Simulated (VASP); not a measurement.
# CaS (I4/mmm) in VASP: single point with PBE

Aim: the single point of CaS with PBE.

Program: VASP 6.6.1. These are calculated values, not measurements. Logs are shortened: lines on timing, memory, paths and dates and some standing lists are left out, and cuts for length are marked.

### 1 The cell of the first run

It takes space group I4/mmm (No. 139, tetragonal). Conventional cell: a = 3.967 Å, b = 3.967 Å, c = 5.752 Å, α = 90.00°, β = 90.00°, γ = 90.00°. S (site symmetry 4/mmm) has 6 Ca at 2.81 to 2.88 Å within 3.7 Å. Within 3.7 Å of Ca (site symmetry 4/mmm) lie 6 S at 2.81 to 2.88 Å.

### 2 Single point, PBE

INCAR

```
ALGO = Normal
EDIFF = 1E-6
ENCUT = 500
GGA = PE
GGA_COMPAT = F
ISIF = 2
ISMEAR = 0
LASPH = T
LCHARG = F
LREAL = F
LWAVE = F
NBANDS = 24
NELM = 120
PREC = Accurate
SIGMA = 0.01
```

KPOINTS

```
k-points
0
Gamma
  6 6 4
```

POSCAR

```
CaS
1.0
    3.9670000000      0.0000000000      0.0000000000
    0.0000000000      3.9670000000      0.0000000000
    0.0000000000      0.0000000000      5.7524578086
S Ca
2 2
Direct
    0.0000000000      0.0000000000      0.0000000000
    0.5000000000      0.5000000000      0.5000000000
    0.5000000000      0.5000000000      0.0000000000
    0.0000000000      0.0000000000      0.5000000000
```

Potentials or basis: VASP PAW PBE potentials, release 64 (S, Ca_sv).

The run is started by

```console
$ cat potpaw_PBE.64/S/POTCAR potpaw_PBE.64/Ca_sv/POTCAR > POTCAR
$ mpirun -np 1 vasp_std > vasp.out
```

OUTCAR:

```text
EDIFF = 1E-6
   ENCUT = 500
   GGA = PE
   ISIF = 2
   ISMEAR = 0
   LASPH = T
   LREAL = F
   NELM = 120
   PREC = Accurate

 ion  position               nearest neighbor table
   1  0.000  0.000  0.000-   3 2.81   3 2.81   3 2.81   3 2.81   4 2.88   4 2.88
   2  0.500  0.500  0.500-   4 2.81   4 2.81   4 2.81   4 2.81   3 2.88   3 2.88
   3  0.500  0.500  0.000-   1 2.81   1 2.81   1 2.81   1 2.81   2 2.88   2 2.88
   4  0.000  0.000  0.500-   2 2.81   2 2.81   2 2.81   2 2.81   1 2.88   1 2.88

  LATTYP: Found a simple tetragonal cell.
 ALAT       =     3.9670000000
 C/A-ratio  =     1.4500775923

  Lattice vectors:

 A1 = (   3.9670000000,   0.0000000000,   0.0000000000)
 A2 = (   0.0000000000,   3.9670000000,   0.0000000000)
 A3 = (   0.0000000000,   0.0000000000,   5.7524578086)

Analysis of symmetry for initial positions (statically):
=====================================================================
 Subroutine PRICEL returns following result:

  LATTYP: Found a body centered tetragonal cell.
 ALAT       =     3.9670000000
 C/A-ratio  =     1.4500775923

  Lattice vectors:

 A1 = (   1.9835000000,  -1.9835000000,  -2.8762289043)
 A2 = (  -1.9835000000,   1.9835000000,  -2.8762289043)
 A3 = (   1.9835000000,   1.9835000000,   2.8762289043)

   2 primitive cells build up your supercell.

 Routine SETGRP: Setting up the symmetry group for a
 simple tetragonal supercell.

 Subroutine GETGRP returns: Found 16 space group operations
 (whereof 16 operations were pure point group operations)
 out of a pool of 16 trial point group operations.

The static configuration has the point symmetry D_4h.

Analysis of symmetry for dynamics (positions and initial velocities):
=====================================================================
 Subroutine PRICEL returns following result:

  LATTYP: Found a body centered tetragonal cell.
 ALAT       =     3.9670000000
 C/A-ratio  =     1.4500775923

  Lattice vectors:

 A1 = (   1.9835000000,  -1.9835000000,  -2.8762289043)
 A2 = (  -1.9835000000,   1.9835000000,  -2.8762289043)
 A3 = (   1.9835000000,   1.9835000000,   2.8762289043)

   2 primitive cells build up your supercell.

[... 101 lines left out ...]
   ISPIN  =      1    spin polarized calculation?
   LNONCOLLINEAR =      F non collinear calculations
   LSORBIT =      F    spin-orbit coupling
   LASPH  =      T    aspherical Exc in radial PAW
   ENCUT  =  500.0 eV  36.75 Ry    6.06 a.u.   7.23  7.23 10.49*2*pi/ulx,y,z
   NELM   =    120;   NELMIN=  2; NELMDL= -5     # of ELM steps
   EDIFF  = 0.1E-05   stopping-criterion for ELM
   LREAL  =      F    real-space projection
   EDIFFG = 0.1E-04   stopping-criterion for IOM
   NSW    =      0    number of steps for IOM
   IBRION =     -1    ionic relax: 0-MD 1-quasi-New 2-CG
   NFREE  =      0    steps in history (QN), initial steepest desc. (CG)
   ISIF   =      2    stress and relaxation
   ISYM   =      2    0-nonsym 1-usesym 2-fastsym
   POTIM  = 0.5000    time-step for ionic-motion
   TEBEG  =    0.0;   TEEND  =   0.0 temperature during run
   PSTRESS=    0.0 pullay stress
   NELECT =      32.0000    total number of electrons
   NUPDOWN=      -1.0000    fix difference up-down
   EMIN   =  10.00;   EMAX   =-10.00  energy-range for DOS
   EFERMI =   0.00;   METHOD = LEGACY
   ISMEAR =     0;   SIGMA  =   0.01  broadening in eV -4-tet -1-fermi 0-gaus
   EFERMI_NEDOS =   21; number of points for ismear=-14 and -15
   IALGO  =     38    algorithm
   IMIX   =      4    mixing-type and parameters
     AMIX     =   0.40;   BMIX     =  1.00
     AMIX_MAG =   1.60;   BMIX_MAG =  1.00
  volume/ion in A,a.u.               =      22.63       152.73
  Fermi-wavevector in a.u.,A,eV,Ry     =   1.157530  2.187414 18.230112  1.339875
  Thomas-Fermi vector in A             =   2.294140
   LORBIT       =      0    0 simple, 1 ext, 2 COOP (PROOUT), +10 PAW based schemes
   GGA     = PE    functional components
   LHFCALC =     F    Hartree Fock is set to
   AEXX    =    0.0000 exact exchange contribution
   IVDW    =     0    specifies the selected vdW correction
   LEPSILON=     F    determine dielectric tensor
   LRPA    =     F    only Hartree local field effects (RPA)
 non-spin polarized calculation
 Gauss-broadening in eV      SIGMA  =   0.01
  energy-cutoff  :      500.00
  volume of cell :       90.53
 maximum number of plane-waves:      2316
 NGX is ok and might be reduce to    30
   NGX = 15   NGY = 15   NGZ = 21

 number of electron      31.9999999 magnetization

 Free energy of the ion-electron system (eV)
  ---------------------------------------------------
  ext. energy  EPLUGINS =         0.00000000
  ---------------------------------------------------
  free energy    TOTEN  =       -20.69823661 eV

  energy without entropy =      -20.69823661  energy(sigma->0) =      -20.69823661

 E-fermi :   2.9425     XC(G=0):  -9.4006

 val. band max:        2.8794946617   @ k =   0.0000   0.0000   0.0000
 cond. band min:       5.1791846676   @ k =   0.5000   0.5000   0.0000
 fundamental gap:      2.2996900059
 Fermi energy:         2.9424774875

 k-point     1 :       0.0000    0.0000    0.0000
  band No.  band energies     occupation
      1     -36.2545      2.00000
      2     -36.2389      2.00000
      3     -17.3734      2.00000
      4     -17.2835      2.00000
      5     -17.2835      2.00000
      6     -17.2430      2.00000
[... 637 lines left out ...]
     23       9.1679      0.00000
     24       9.1679      0.00000

 [... further k-points ...]

------------------------ aborting loop because EDIFF is reached ----------------------------------------

  FORCE on cell =-STRESS in cart. coord.  units (eV):
  Direction    XX          YY          ZZ          XY          YZ          ZX
  --------------------------------------------------------------------------------------
  -------------------------------------------------------------------------------------
  Total        1.6625898      1.6625898      0.0720984      0.0000000      0.0000000      0.0000000
  in kB       29.4250927     29.4250927      1.2760230      0.0000000      0.0000000      0.0000000
  external PRESSURE =      20.0420695 kB  Pullay stress =       0.0000000 kB

 VOLUME and BASIS-vectors are now :
 -----------------------------------------------------------------------------
  energy-cutoff  :      500.00
  volume of cell :       90.53
      direct lattice vectors                 reciprocal lattice vectors
     3.967000000  0.000000000  0.000000000     0.252079657  0.000000000  0.000000000
     0.000000000  3.967000000  0.000000000     0.000000000  0.252079657  0.000000000
     0.000000000  0.000000000  5.752457809     0.000000000  0.000000000  0.173838737

 POSITION                                       TOTAL-FORCE (eV/Angst)
 -----------------------------------------------------------------------------------
      0.00000      0.00000      0.00000         0.000000      0.000000     -0.000000
      1.98350      1.98350      2.87623        -0.000000     -0.000000      0.000000
      1.98350      1.98350      0.00000        -0.000000     -0.000000     -0.000000
      0.00000      0.00000      2.87623         0.000000      0.000000     -0.000000
 -----------------------------------------------------------------------------------
    total drift:                                0.000000      0.000000     -0.000000

  FREE ENERGIE OF THE ION-ELECTRON SYSTEM (eV)
  ---------------------------------------------------
  free  energy   TOTEN  =       -20.6982366142 eV

  energy  without entropy=      -20.6982366142  energy(sigma->0) =      -20.69823661
```

OSZICAR:

```text
N       E                     dE             d eps       ncg     rms          rms(c)
DAV:   1     0.263101650820E+03    0.26310E+03   -0.14812E+04  1440   0.120E+03
DAV:   2    -0.184101835834E+01   -0.26494E+03   -0.25256E+03  1664   0.340E+02
DAV:   3    -0.201258301006E+02   -0.18285E+02   -0.18141E+02  2360   0.761E+01
DAV:   4    -0.211751156577E+02   -0.10493E+01   -0.10470E+01  2240   0.158E+01
DAV:   5    -0.212076607500E+02   -0.32545E-01   -0.32544E-01  2056   0.203E+00    0.718E+00
DAV:   6    -0.207022840828E+02    0.50538E+00   -0.11977E+00  1832   0.405E+00    0.496E+00
DAV:   7    -0.206871260453E+02    0.15158E-01   -0.32569E-01  2064   0.264E+00    0.241E+00
DAV:   8    -0.206979751668E+02   -0.10849E-01   -0.50798E-02  1832   0.142E+00    0.258E-01
DAV:   9    -0.206975889863E+02    0.38618E-03   -0.43871E-03  2000   0.402E-01    0.113E-01
DAV:  10    -0.206981715577E+02   -0.58257E-03   -0.10896E-03  2360   0.177E-01    0.595E-02
DAV:  11    -0.206982390559E+02   -0.67498E-04   -0.32583E-04  1864   0.118E-01    0.345E-02
DAV:  12    -0.206982373021E+02    0.17538E-05   -0.39977E-05  2056   0.288E-02    0.850E-03
DAV:  13    -0.206982366142E+02    0.68789E-06   -0.16938E-06  1600   0.834E-03
   1 F= -.20698237E+02 E0= -.20698237E+02  d E =-.463811E-21
```

It took 57 s on 1 thread of Intel Xeon Platinum 8375C at 2.90GHz (Ice Lake), shared host; peak memory 0.21 GiB.

What came out:

| Item | Value |
| --- | --- |
| Free energy | -20.6982 eV |
| Pressure | 2.0 GPa |
| Band gap on the k mesh | 2.30 eV |

Stress tensor (GPa, compression positive):
```
2.94 0.00 0.00
0.00 2.94 0.00
0.00 0.00 0.13
```

Levels at points of the mesh, in eV from the valence-band top:
| k point | band 13 | band 14 | band 15 | band 16 | band 17 | band 18 | band 19 | band 20 |
| --- | --- | --- | --- | --- | --- | --- | --- | --- |
| (0.00, 0.00, 0.00) | -0.77 | -0.02 | 0.00 | 0.00 | 2.31 | 4.03 | 4.19 | 4.22 |
| (0.50, 0.00, 0.00) | -1.42 | -1.42 | -1.15 | -1.15 | 5.23 | 5.23 | 5.57 | 5.57 |
| (0.50, 0.50, 0.00) | -0.87 | -0.87 | -0.84 | -0.84 | 2.30 | 2.30 | 5.64 | 5.64 |
| (0.00, 0.00, 0.50) | -0.50 | -0.50 | -0.50 | -0.50 | 3.03 | 3.03 | 5.18 | 5.18 |
| (0.50, 0.00, 0.50) | -1.21 | -1.21 | -1.21 | -1.21 | 5.25 | 5.25 | 6.12 | 6.12 |
| (0.50, 0.50, 0.50) | -1.81 | -1.81 | -1.53 | -1.53 | 4.72 | 4.72 | 4.72 | 4.72 |

A k mesh can miss the band edges.
